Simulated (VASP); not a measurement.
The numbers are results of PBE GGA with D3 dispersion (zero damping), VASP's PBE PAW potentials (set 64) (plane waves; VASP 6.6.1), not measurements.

Input for VASP

### POSCAR
```
Sb
1
    4.0254974688    -2.2264442952    -0.0208790587
    4.0254974688     2.2264442952    -0.0208790587
    2.8130699194     0.0000000000     3.6398840587
Sb
2
Direct
  0.2342755400   0.2342755400   0.2342755400
  0.7657244600   0.7657244600   0.7657244600
```

**KPOINTS**
```
Automatic mesh
0
Gamma
 7 7 7
```

INCAR:
```
SYSTEM = Sb
PREC = Accurate
ENCUT = 520
EDIFF = 1E-7
NELM = 100
ALGO = Normal
LREAL = .FALSE.
LASPH = .TRUE.
ISMEAR = 0
SIGMA = 0.05
GGA = PE
IVDW = 11
LMAXMIX = 4
LWAVE = .FALSE.
LCHARG = .FALSE.
ISIF = 4
IBRION = 2
NSW = 30
EDIFFG = -0.01
```

POTCAR, in this order: Sb (PBE.64 set). Program: vasp_std.

Output

**OSZICAR**
```
       N       E                     dE             d eps       ncg     rms          rms(c)
DAV:   1     0.350495024365E+02    0.35050E+02   -0.35537E+03   792   0.859E+02
DAV:   2    -0.673961819996E+01   -0.41789E+02   -0.40992E+02  1098   0.117E+02
DAV:   3    -0.826141084482E+01   -0.15218E+01   -0.15095E+01   986   0.278E+01
DAV:   4    -0.827557577709E+01   -0.14165E-01   -0.14162E-01   879   0.295E+00
DAV:   5    -0.827572262803E+01   -0.14685E-03   -0.14685E-03   935   0.339E-01    0.261E+00
DAV:   6    -0.827746050073E+01   -0.17379E-02   -0.19027E-03   839   0.409E-01    0.156E+00
DAV:   7    -0.827826621938E+01   -0.80572E-03   -0.50769E-03   808   0.636E-01    0.962E-02
DAV:   8    -0.827839441936E+01   -0.12820E-03   -0.14829E-04   929   0.983E-02    0.187E-02
DAV:   9    -0.827841694310E+01   -0.22524E-04   -0.25870E-05   816   0.383E-02    0.435E-03
DAV:  10    -0.827841799703E+01   -0.10539E-05   -0.23864E-06   995   0.104E-02    0.134E-03
DAV:  11    -0.827841800255E+01   -0.55199E-08   -0.34908E-07   807   0.458E-03
   1 F= -.87738396E+01 E0= -.87738396E+01  d E =-.877384E+01
       N       E                     dE             d eps       ncg     rms          rms(c)
DAV:   1    -0.828345539729E+01   -0.50374E-02   -0.12557E-01   834   0.214E+00    0.837E-02
DAV:   2    -0.828374395613E+01   -0.28856E-03   -0.31612E-03   859   0.468E-01    0.372E-02
DAV:   3    -0.828373390880E+01    0.10047E-04   -0.56380E-05   909   0.603E-02    0.155E-02
DAV:   4    -0.828373559293E+01   -0.16841E-05   -0.10403E-05   859   0.217E-02    0.460E-03
DAV:   5    -0.828373574566E+01   -0.15273E-06   -0.63155E-07   812   0.576E-03    0.114E-03
DAV:   6    -0.828373571684E+01    0.28817E-07   -0.60120E-08   423   0.178E-03
   2 F= -.87793588E+01 E0= -.87793588E+01  d E =-.551920E-02
       N       E                     dE             d eps       ncg     rms          rms(c)
DAV:   1    -0.828678133410E+01   -0.30456E-02   -0.32834E-01   816   0.347E+00    0.145E-01
DAV:   2    -0.828754108614E+01   -0.75975E-03   -0.84605E-03   866   0.761E-01    0.597E-02
DAV:   3    -0.828750744801E+01    0.33638E-04   -0.14758E-04   911   0.972E-02    0.261E-02
DAV:   4    -0.828750879914E+01   -0.13511E-05   -0.32503E-05   859   0.373E-02    0.754E-03
DAV:   5    -0.828750921047E+01   -0.41132E-06   -0.17243E-06   825   0.985E-03    0.214E-03
DAV:   6    -0.828750918013E+01    0.30335E-07   -0.18791E-07   667   0.305E-03
   3 F= -.87834823E+01 E0= -.87834823E+01  d E =-.964270E-02
       N       E                     dE             d eps       ncg     rms          rms(c)
DAV:   1    -0.828750155947E+01    0.76510E-05   -0.68182E-03   810   0.502E-01    0.202E-02
DAV:   2    -0.828751822160E+01   -0.16662E-04   -0.17508E-04   865   0.110E-01    0.868E-03
DAV:   3    -0.828751822256E+01   -0.96111E-09   -0.33843E-06   920   0.143E-02    0.366E-03
DAV:   4    -0.828751871994E+01   -0.49738E-06   -0.66316E-07   850   0.533E-03    0.118E-03
DAV:   5    -0.828751874739E+01   -0.27448E-07   -0.40067E-08   403   0.149E-03
   4 F= -.87835442E+01 E0= -.87835442E+01  d E =-.970466E-02
       N       E                     dE             d eps       ncg     rms          rms(c)
DAV:   1    -0.828852951898E+01   -0.10108E-02   -0.20597E-02   810   0.831E-01    0.610E-02
DAV:   2    -0.828845382617E+01    0.75693E-04   -0.57578E-04   834   0.182E-01    0.358E-02
DAV:   3    -0.828841490452E+01    0.38922E-04   -0.20175E-04   956   0.827E-02    0.709E-03
DAV:   4    -0.828841587406E+01   -0.96953E-06   -0.15178E-05   819   0.300E-02    0.448E-03
DAV:   5    -0.828841608333E+01   -0.20927E-06   -0.12623E-06   915   0.817E-03    0.149E-03
DAV:   6    -0.828841615087E+01   -0.67538E-07   -0.74341E-08   422   0.205E-03
   5 F= -.87840402E+01 E0= -.87840401E+01  d E =-.495972E-03
       N       E                     dE             d eps       ncg     rms          rms(c)
DAV:   1    -0.828882863159E+01   -0.41255E-03   -0.83847E-03   810   0.530E-01    0.389E-02
DAV:   2    -0.828879742330E+01    0.31208E-04   -0.23576E-04   835   0.116E-01    0.228E-02
DAV:   3    -0.828878154367E+01    0.15880E-04   -0.83067E-05   964   0.531E-02    0.455E-03
DAV:   4    -0.828878192262E+01   -0.37895E-06   -0.62355E-06   820   0.193E-02    0.286E-03
DAV:   5    -0.828878201651E+01   -0.93892E-07   -0.51480E-07   852   0.523E-03
   6 F= -.87841304E+01 E0= -.87841303E+01  d E =-.586204E-03
```

File OUTCAR:
```
------------------------ aborting loop because EDIFF is reached ----------------------------------------
 Edisp (eV)   -0.49535
  FORCE on cell =-STRESS in cart. coord.  units (eV):
  Direction    XX          YY          ZZ          XY          YZ          ZX
  --------------------------------------------------------------------------------------
  Total      -0.83025    -0.83024    -0.83024     0.00000     0.00000    -0.00000
  in kB     -20.30629   -20.30607   -20.30610     0.00000     0.00000    -0.00007
  external pressure =      -20.31 kB  Pullay stress =        0.00 kB
  volume of cell :       65.51
      direct lattice vectors                 reciprocal lattice vectors
     4.081307759 -2.208506166  0.008514973     0.122712233 -0.226397376 -0.097051207
     4.081307759  2.208506166  0.008514973     0.122712233  0.226397376 -0.097051207
     2.878648652  0.000000000  3.639783732    -0.000574150  0.000000000  0.275195685
 POSITION                                       TOTAL-FORCE (eV/Angst)
 -----------------------------------------------------------------------------------
      2.55459      0.00000      0.84607         0.002451      0.000000      0.000812
      8.48667      0.00000      2.81074        -0.002451      0.000000     -0.000812
 -----------------------------------------------------------------------------------
    total drift:                                0.000000      0.000000     -0.000000
  FREE ENERGIE OF THE ION-ELECTRON SYSTEM (eV)
  ---------------------------------------------------
  free  energy   TOTEN  =        -8.7841304355 eV

  energy  without entropy=       -8.7841301353  energy(sigma->0) =       -8.78413029

 reached required accuracy - stopping structural energy minimisation
```
(Selected blocks of OUTCAR.)

### CONTCAR
```
Sb
   1.00000000000000
     4.0813077592111213   -2.2085061656448586    0.0085149726105627
     4.0813077592111213    2.2085061656448586    0.0085149726105627
     2.8786486516635081    0.0000000000000000    3.6397837324551823
  Sb
     2
Direct
     0.2313677708709628    0.2313677708709628    0.2313677709132413
     0.7686322291290372    0.7686322291290372    0.7686322290867589
```

### OUTCAR
```
 val. band max:        6.1075434432   @ k =   0.4286   0.2857   0.2857

 cond. band min:       6.3921130874   @ k =   0.4286   0.0000   0.0000


 Fermi energy:         6.2498285767

 k-point     1 :       0.0000    0.0000    0.0000
  band No.  band energies     occupation
      1      -5.8535      2.00000
      2       1.1313      2.00000
      3       4.4792      2.00000
      4       4.6257      2.00000
      5       4.6257      2.00000
      6       8.1401      0.00000
      7       8.8225      0.00000
      8       8.8225      0.00000
      9      11.5336      0.00000

 k-point     2 :       0.1429    0.0000    0.0000
  band No.  band energies     occupation
      1      -5.6468      2.00000
      2       0.4171      2.00000
      3       4.4819      2.00000
      4       4.5651      2.00000
      5       4.8583      2.00000
      6       8.0290      0.00000
      7       8.3433      0.00000
      8       8.4355      0.00000
      9      10.9532      0.00000

 k-point     3 :       0.2857    0.0000   -0.0000
  band No.  band energies     occupation
      1      -5.0374      2.00000
      2      -1.0504      2.00000
      3       4.4567      2.00000
      4       4.4594      2.00000
      5       5.3030      2.00000
      6       7.2083      0.00000
      7       7.5000      0.00000
      8       7.6566      0.00000
      9      11.5135      0.00000

 k-point     4 :       0.4286    0.0000    0.0000
  band No.  band energies     occupation
      1      -4.0933      2.00000
      2      -2.5388      2.00000
      3       4.4034      2.00000
      4       4.5202      2.00000
      5       5.7690      2.00000
      6       6.3921      0.00006
      7       6.7614      0.00000
      8       7.1238      0.00000
      9      12.9863      0.00000

 k-point     5 :       0.1429    0.1429    0.0000
  band No.  band energies     occupation
      1      -5.5949      2.00000
      2       0.3463      2.00000
      3       3.9899      2.00000
...
```

Unless said otherwise, spin-orbit coupling is left out, though it shifts the bands of the heavy elements here.

The compound is Sb in the a7 structure. This cell is one point of a volume scan, at 1.06 of the reference volume. The valence and conduction band edges printed are only the extremes on the 7×7×7 mesh, which leaves out zone-boundary points such as L, where antimony has its electron pockets. Their difference is no converged gap: antimony at its normal volume is a semimetal. Symmetry was kept, so distortions that lower it aren't found.
